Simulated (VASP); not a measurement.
Here is a VASP 6.6.1 calculation.

INCAR

```
ALGO = Normal
EDIFF = 1E-6
ENCUT = 520
GGA = PE
ISIF = 2
ISMEAR = -1
LASPH = T
LCHARG = F
LREAL = F
LWAVE = F
NBANDS = 28
NELM = 100
PREC = Accurate
SIGMA = 0.05
```

The input KPOINTS:

```
k-points
0
Gamma
  4 5 5
```

The input POSCAR:

```
LuZrH2
1.0
   -2.2610090000      2.1851110000      2.7001980000
    2.1077550000     -2.1298810000      2.5352470000
    2.1305500000      1.9994220000     -2.6565000000
Zr H Lu
1 2 1
Direct
    0.0684994694      0.0229086843      0.0657159056
    0.8285930177      0.2520829787      0.5454676547
    0.2553961512      0.7584096421      0.4790886303
    0.6594597341      0.4883679969      0.1194810292
```

Potentials or basis: VASP PAW PBE potentials, release 64 (Zr_sv, H, Lu).

Command:

```sh
$ cat potpaw_PBE.64/Zr_sv/POTCAR potpaw_PBE.64/H/POTCAR potpaw_PBE.64/Lu/POTCAR > POTCAR
$ mpirun -np 1 vasp_std > vasp.out
```

What does it give for the band gap on the k mesh?

None (metal or under the smearing width).

Predict the pressure.

19.5 GPa.

Estimate the largest force.

3.091 eV/Å.

Stress tensor (GPa, compression positive):
```
13.29  0.95 -3.96
 0.95 10.43  3.96
-3.96  3.96 34.74
```

Caveat: the k mesh is coarse (spacing up to 0.48 Å⁻¹), so the values aren't converged; so large a pressure means that the cell lies far from this level's equilibrium, or that cutoff or potentials fall short. The run has no spin-orbit coupling, so splittings on Lu are missing.

Cost: the PBE single point behind this (4 atoms in its input) took 55 s on one MPI rank of Intel Xeon Platinum 8259CL (Skylake/Cascade Lake). The host was shared, so the time is rough.
